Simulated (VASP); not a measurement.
An input for the unnamed code (written as the equivalent of a VASP run, and not itself run):

Unnamed-code input:
```yaml
crystal:
  lattice:
    - [0.0000000, 2.9542243, 2.9542243]
    - [2.9542243, 0.0000000, 2.9542243]
    - [2.9542243, 2.9542243, 0.0000000]
  atoms:
    - { symbol: Hg, position: [0.0000000, 0.0000000, 0.0000000] }
    - { symbol: S, position: [0.2500000, 0.2500000, 0.2500000] }
kpoints:
  mp_grid: { grid: [10, 10, 10] }
hamiltonian:
  xc: r2scan
  dispersion: rvv10
  pseudopotentials: { kind: paw }
scf:
  occupations: { method: methfessel_paxton, width: 0.1 }
  max_iter: 100
relax:
  max_steps: 60
  f_tol: 0.01
  cell: {}
output: { forces: true, stress: true, eigenvalues: true }
```

Q: Translate this input to VASP (INCAR, KPOINTS, POSCAR, choice of POTCAR).

A: Several could match; the one computed here: 
INCAR:
```
SYSTEM = HgS
PREC = Accurate; ENCUT = 400; LREAL = .FALSE.
LASPH = .TRUE.
EDIFF = 1E-6; NELM = 100; ALGO = Normal
LMAXMIX = 6; LMIXTAU = .TRUE.
ISMEAR = 1; SIGMA = 0.1
METAGGA = R2SCAN; LUSE_VDW = .TRUE.; BPARAM = 11.95
CPARAM = 0.0093
IBRION = 2; NSW = 60; ISIF = 3
EDIFFG = -0.01
LWAVE = .FALSE.; LCHARG = .FALSE.
```

POSCAR:
```
HgS
1.0
  0.0000000000   2.9542243154   2.9542243154
  2.9542243154   0.0000000000   2.9542243154
  2.9542243154   2.9542243154   0.0000000000
Hg S
1 1
Cart
  0.0000000000   0.0000000000   0.0000000000
  1.4771121577   1.4771121577   1.4771121577
```

File KPOINTS:
```
kpoints
0
G
10 10 10
```

POTCAR, in this order: Hg S (PBE.64 set). Program: vasp_std.

What does not carry over: each code has its own PAW files, so the cut-off isn't converted (ENCUT is set for VASP's; basis.ecutwfc is left out, and the unnamed code then takes the one that its files recommend); the unnamed code stops its SCF on the density residual and VASP on the energy change (EDIFF).

The structure comes from a measured HgS entry (F-43m) of the Crystallography Open Database, whose conditions weren't checked. It was relaxed first. The start is the result of an earlier pass.
